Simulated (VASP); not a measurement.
# LaSi2Pt2 (I4/mmm) in VASP: single point with PBEsol

Aim: the single point of LaSi2Pt2 with PBEsol.

Program: VASP 6.6.1. These are calculated values, not measurements. Logs are shortened: lines on timing, memory, paths and dates and some standing lists are left out, and cuts for length are marked.

## (1) The cell of the first run

The structure is tetragonal, space group I4/mmm (No. 139). The conventional cell has a = 4.457 Å, b = 4.457 Å, c = 10.403 Å, α = 90.00°, β = 90.00°, γ = 90.00°. Si (site symmetry 4mm) has 1 Si at 2.43 Å and 4 Pt at 2.62 Å within 3.2 Å. Within 4.5 Å of La (site symmetry 4/mmm) lie 10 Si at 3.38 to 3.98 Å and 8 Pt at 3.43 Å and 4 La at 4.46 Å. Pt (site symmetry -4m2) has 4 Si at 2.62 Å and 4 Pt at 3.15 Å and 4 La at 3.43 Å within 3.5 Å.

## (2) Single point, PBEsol

INCAR reads:

```
  ALGO = Normal
  EDIFF = 1E-6
  ENCUT = 500
  GGA = PS
  GGA_COMPAT = F
  ISIF = 2
  ISMEAR = 0
  LASPH = T
  LCHARG = F
  LMAXMIX = 6
  LREAL = F
  LWAVE = F
  NBANDS = 28
  NELM = 200
  PREC = Accurate
  SIGMA = 0.2435
```

KPOINTS reads:

```
k-points
0
Gamma
  8 8 8
```

POSCAR reads:

```
LaSi2Pt2
1.0
    0.0000000000      4.4572860000      0.0000000000
    4.4572860000      0.0000000000      0.0000000000
    2.2286430000      2.2286430000     -5.2017470000
Si La Pt
2 1 2
Direct
    0.3830000000      0.3830000000      0.2340000000
    0.6170000000      0.6170000000      0.7660000000
    0.0000000000      0.0000000000      0.0000000000
    0.7500000000      0.2500000000      0.5000000000
    0.2500000000      0.7500000000      0.5000000000
```

Potentials or basis: VASP PAW PBE potentials, release 64 (Si, La, Pt).

Command:

```console
$ cat potpaw_PBE.64/Si/POTCAR potpaw_PBE.64/La/POTCAR potpaw_PBE.64/Pt/POTCAR > POTCAR
$ mpirun -np 1 vasp_std > vasp.out
```

OUTCAR:

```text
EDIFF = 1E-6
   ENCUT = 500
   GGA = PS
   ISIF = 2
   ISMEAR = 0
   LASPH = T
   LREAL = F
   NELM = 200
   PREC = Accurate

 ion  position               nearest neighbor table
   1  0.383  0.383  0.234-   2 2.43   4 2.62   5 2.62   5 2.62   4 2.62   3 3.38   3 3.38   3 3.38
                             3 3.38
   2  0.617  0.617  0.766-   1 2.43   4 2.62   5 2.62   4 2.62   5 2.62   3 3.38   3 3.38   3 3.38
                             3 3.38
   3  0.000  0.000  0.000-   2 3.38   1 3.38   2 3.38   1 3.38   1 3.38   2 3.38   2 3.38   1 3.38
                             5 3.43   4 3.43   5 3.43   4 3.43   4 3.43   5 3.43   5 3.43   4 3.43
   4  0.750  0.250  0.500-   1 2.62   2 2.62   1 2.62   2 2.62   5 3.15   5 3.15   5 3.15   5 3.15
                             3 3.43   3 3.43   3 3.43   3 3.43
   5  0.250  0.750  0.500-   1 2.62   2 2.62   1 2.62   2 2.62   4 3.15   4 3.15   4 3.15   4 3.15
                             3 3.43   3 3.43   3 3.43   3 3.43

  LATTYP: Found a body centered tetragonal cell.
 ALAT       =     4.4572860000
 C/A-ratio  =     2.3340422849

  Lattice vectors:

 A1 = (  -2.2286430000,   2.2286430000,   5.2017470000)
 A2 = (   2.2286430000,  -2.2286430000,   5.2017470000)
 A3 = (   2.2286430000,   2.2286430000,  -5.2017470000)

Analysis of symmetry for initial positions (statically):
=====================================================================
 Subroutine PRICEL returns:
 Original cell was already a primitive cell.

 Routine SETGRP: Setting up the symmetry group for a
 body centered tetragonal supercell.

 Subroutine GETGRP returns: Found 16 space group operations
 (whereof 16 operations were pure point group operations)
 out of a pool of 16 trial point group operations.

The static configuration has the point symmetry D_4h.

Analysis of symmetry for dynamics (positions and initial velocities):
=====================================================================
 Subroutine PRICEL returns:
 Original cell was already a primitive cell.

 Routine SETGRP: Setting up the symmetry group for a
 body centered tetragonal supercell.

 Subroutine GETGRP returns: Found 16 space group operations
 (whereof 16 operations were pure point group operations)
 out of a pool of 16 trial point group operations.

The dynamic configuration has the point symmetry D_4h.

 Subroutine INISYM returns: Found 16 space group operations
 (whereof 16 operations are pure point group operations),
 and found     1 'primitive' translations

----------------------------------------------------------------------------------------

                                     Primitive cell

  volume of cell :     103.3452

  direct lattice vectors                    reciprocal lattice vectors
     0.000000000  4.457286000  0.000000000     0.000000000  0.224351769  0.096121553
     4.457286000  0.000000000  0.000000000     0.224351769  0.000000000  0.096121553
     2.228643000  2.228643000 -5.201747000     0.000000000  0.000000000 -0.192243106

  length of vectors
     4.457286000  4.457286000  6.082094302     0.244075950  0.244075950  0.192243106

  position of ions in fractional coordinates (direct lattice)
     0.383000000  0.383000000  0.234000000
     0.617000000  0.617000000  0.766000000
     0.000000000  0.000000000  0.000000000
     0.750000000  0.250000000  0.500000000
     0.250000000  0.750000000  0.500000000

  ion indices of the primitive-cell ions
   primitive index   ion index
                 1           1
                 2           2
                 3           3
                 4           4
                 5           5

----------------------------------------------------------------------------------------

 KPOINTS: k-points

Automatic generation of k-mesh.
 Grid dimensions read from file:
 generate k-points for:    8    8    8

 Generating k-lattice:

  Cartesian coordinates                     Fractional coordinates (reciprocal lattice)
     0.000000000  0.028043971  0.012015194     0.125000000  0.000000000  0.000000000
     0.028043971  0.000000000  0.012015194     0.000000000  0.125000000  0.000000000
     0.000000000  0.000000000 -0.024030388     0.000000000  0.000000000  0.125000000

  Length of vectors
     0.030509494  0.030509494  0.024030388

  Shift w.r.t. Gamma in fractional coordinates (k-lattice)
     0.000000000  0.000000000  0.000000000

 Subroutine IBZKPT returns following result:
 ===========================================

 Found     59 irreducible k-points:

 Following reciprocal coordinates:
            Coordinates               Weight
  0.000000  0.000000  0.000000      1.000000
  0.125000  0.000000  0.000000      8.000000
  0.250000  0.000000  0.000000      8.000000
  0.375000  0.000000 -0.000000      8.000000
  0.500000  0.000000  0.000000      4.000000
  0.125000  0.125000  0.000000      8.000000
[... 16 lines left out ...]
  0.250000  0.000000  0.125000      4.000000
  0.375000  0.000000  0.125000      8.000000
 [... further k-points ...]
   k-points           NKPTS =     59   k-points in BZ     NKDIM =     59   number of bands    NBANDS=     28
   number of dos      NEDOS =    301   number of ions     NIONS =      5
   total plane-waves  NPLWV =  62208
   dimension x,y,z NGX =    36 NGY =   36 NGZ =   48
   dimension x,y,z NGXF=    72 NGYF=   72 NGZF=   96
   ions per type =               2   1   2
   NGX,Y,Z   is equivalent  to a cutoff of  13.43, 13.43, 13.12 a.u.
   NGXF,Y,Z  is equivalent  to a cutoff of  26.85, 26.85, 26.24 a.u.
 SYSTEM =  unknown system
   PREC   = accura    normal or accurate (medium, high low for compatibility)
   ISTART =      0    job   : 0-new  1-cont  2-samecut
   ICHARG =      2    charge: 1-file 2-atom 10-const
   ISPIN  =      1    spin polarized calculation?
   LNONCOLLINEAR =      F non collinear calculations
   LSORBIT =      F    spin-orbit coupling
   LASPH  =      T    aspherical Exc in radial PAW
   ENCUT  =  500.0 eV  36.75 Ry    6.06 a.u.   8.13  8.13 11.09*2*pi/ulx,y,z
   NELM   =    200;   NELMIN=  2; NELMDL= -5     # of ELM steps
   EDIFF  = 0.1E-05   stopping-criterion for ELM
   LREAL  =      F    real-space projection
   EDIFFG = 0.1E-04   stopping-criterion for IOM
   NSW    =      0    number of steps for IOM
   IBRION =     -1    ionic relax: 0-MD 1-quasi-New 2-CG
   NFREE  =      0    steps in history (QN), initial steepest desc. (CG)
   ISIF   =      2    stress and relaxation
   ISYM   =      2    0-nonsym 1-usesym 2-fastsym
   POTIM  = 0.5000    time-step for ionic-motion
   TEBEG  =    0.0;   TEEND  =   0.0 temperature during run
   PSTRESS=    0.0 pullay stress
   NELECT =      39.0000    total number of electrons
   NUPDOWN=      -1.0000    fix difference up-down
   EMIN   =  10.00;   EMAX   =-10.00  energy-range for DOS
   EFERMI =   0.00;   METHOD = LEGACY
   ISMEAR =     0;   SIGMA  =   0.24  broadening in eV -4-tet -1-fermi 0-gaus
   EFERMI_NEDOS =   21; number of points for ismear=-14 and -15
   IALGO  =     38    algorithm
   IMIX   =      4    mixing-type and parameters
     AMIX     =   0.40;   BMIX     =  1.00
     AMIX_MAG =   1.60;   BMIX_MAG =  1.00
  volume/ion in A,a.u.               =      20.67       139.48
  Fermi-wavevector in a.u.,A,eV,Ry     =   1.183041  2.235622 19.042509  1.399585
  Thomas-Fermi vector in A             =   2.319283
   LORBIT       =      0    0 simple, 1 ext, 2 COOP (PROOUT), +10 PAW based schemes
   GGA     = PS    functional components
   LHFCALC =     F    Hartree Fock is set to
   AEXX    =    0.0000 exact exchange contribution
   IVDW    =     0    specifies the selected vdW correction
   LEPSILON=     F    determine dielectric tensor
   LRPA    =     F    only Hartree local field effects (RPA)
 non-spin polarized calculation
 Gauss-broadening in eV      SIGMA  =   0.24
  energy-cutoff  :      500.00
  volume of cell :      103.35
 maximum number of plane-waves:      2650
 NGX is ok and might be reduce to    36
   NGX = 17   NGY = 17   NGZ = 23

 number of electron      39.0000004 magnetization

 Free energy of the ion-electron system (eV)
  ---------------------------------------------------
  ext. energy  EPLUGINS =         0.00000000
  ---------------------------------------------------
  free energy    TOTEN  =       -35.24572208 eV

  energy without entropy =      -35.15071078  energy(sigma->0) =      -35.19821643

 E-fermi :   8.2590     XC(G=0): -11.0768

 val. band max:        8.2410988590   @ k =  -0.1250   0.0000   0.1250
 cond. band min:       8.2678434212   @ k =  -0.2500   0.0000   0.3750
 fundamental gap:      0.0267445623
 Fermi energy:         8.2590396519

 k-point     1 :       0.0000    0.0000    0.0000
  band No.  band energies     occupation
      1     -24.2847      2.00000
      2      -8.0112      2.00000
      3      -7.9347      2.00000
      4      -7.9347      2.00000
      5      -1.9675      2.00000
      6       1.0217      2.00000
[... 20 lines left out ...]
     27      10.5812      0.00000
     28      10.8909      0.00000

 k-point     2 :       0.1250    0.0000    0.0000
  band No.  band energies     occupation
      1     -24.2834      2.00000
      2      -8.0114      2.00000
      3      -7.9714      2.00000
      4      -7.9304      2.00000
      5      -1.8142      2.00000
      6       0.9723      2.00000
[... 20 lines left out ...]
     27      10.5816      0.00000
     28      10.6588      0.00000

 k-point     3 :       0.2500    0.0000    0.0000
  band No.  band energies     occupation
      1     -24.2801      2.00000
      2      -8.0591      2.00000
      3      -8.0088      2.00000
      4      -7.9201      2.00000
      5      -1.4070      2.00000
      6       0.8408      2.00000
[... 616 lines left out ...]
      3      -8.0034      2.00000
      4      -7.9206      2.00000
      5      -1.4831      2.00000
      6       1.0435      2.00000
[... 20 lines left out ...]
     27      10.5637      0.00000
     28      10.5751      0.00000

 k-point    24 :       0.3750    0.0000    0.1250
  band No.  band energies     occupation
      1     -24.2769      2.00000
      2      -8.1404      2.00000
      3      -8.0019      2.00000
      4      -7.9103      2.00000
      5      -1.0059      2.00000
      6       0.8552      2.00000
[... 20 lines left out ...]
     27      10.5696      0.00000
     28      10.5710      0.00000

 [... further k-points ...]

------------------------ aborting loop because EDIFF is reached ----------------------------------------

  FORCE on cell =-STRESS in cart. coord.  units (eV):
  Direction    XX          YY          ZZ          XY          YZ          ZX
  --------------------------------------------------------------------------------------
  -------------------------------------------------------------------------------------
  Total      -11.0931226    -11.0931226    -10.6310084      0.0000000      0.0000000     -0.0000000
  in kB     -171.9785036   -171.9785036   -164.8142725      0.0000000      0.0000000     -0.0000000
  external PRESSURE =    -169.5904265 kB  Pullay stress =       0.0000000 kB

 VOLUME and BASIS-vectors are now :
 -----------------------------------------------------------------------------
  energy-cutoff  :      500.00
  volume of cell :      103.35
      direct lattice vectors                 reciprocal lattice vectors
     0.000000000  4.457286000  0.000000000     0.000000000  0.224351769  0.096121553
     4.457286000  0.000000000  0.000000000     0.224351769  0.000000000  0.096121553
     2.228643000  2.228643000 -5.201747000     0.000000000  0.000000000 -0.192243106

 POSITION                                       TOTAL-FORCE (eV/Angst)
 -----------------------------------------------------------------------------------
      2.22864      2.22864     -1.21721        -0.000000     -0.000000     -1.351622
      4.45729      4.45729     -3.98454         0.000000      0.000000      1.351622
      0.00000      0.00000      0.00000        -0.000000     -0.000000     -0.000000
      2.22864      4.45729     -2.60087         0.000000     -0.000000     -0.000000
      4.45729      2.22864     -2.60087        -0.000000      0.000000     -0.000000
 -----------------------------------------------------------------------------------
    total drift:                                0.000000      0.000000     -0.000000

  FREE ENERGIE OF THE ION-ELECTRON SYSTEM (eV)
  ---------------------------------------------------
  free  energy   TOTEN  =       -35.2457220850 eV

  energy  without entropy=      -35.1507107842  energy(sigma->0) =      -35.19821643
```

Run time: 4.6 min. Hardware: 1 thread of Intel Xeon 8481C, shared host; peak memory 0.37 GiB.

What came out:

```
Free energy            : -35.2457 eV
Pressure               : -17.0 GPa
Largest force          : 1.352 eV/Å
Band gap on the k mesh : zero (an odd number of electrons rules out a gap without spin polarisation)
```

Forces in eV/Å, atoms in the order of the input:
```
Si   0.000  0.000 -1.352
Si   0.000  0.000  1.352
La   0.000  0.000  0.000
Pt   0.000  0.000  0.000
Pt   0.000  0.000  0.000
```

Caveat: the cell stands under tension; the PAW data sets were made with another functional, which shifts forces and pressure a little; spin-orbit coupling is left out, which moves the levels of the heavy elements.

The gap in the log of VASP goes by the Fermi energy; the results here count the filled bands.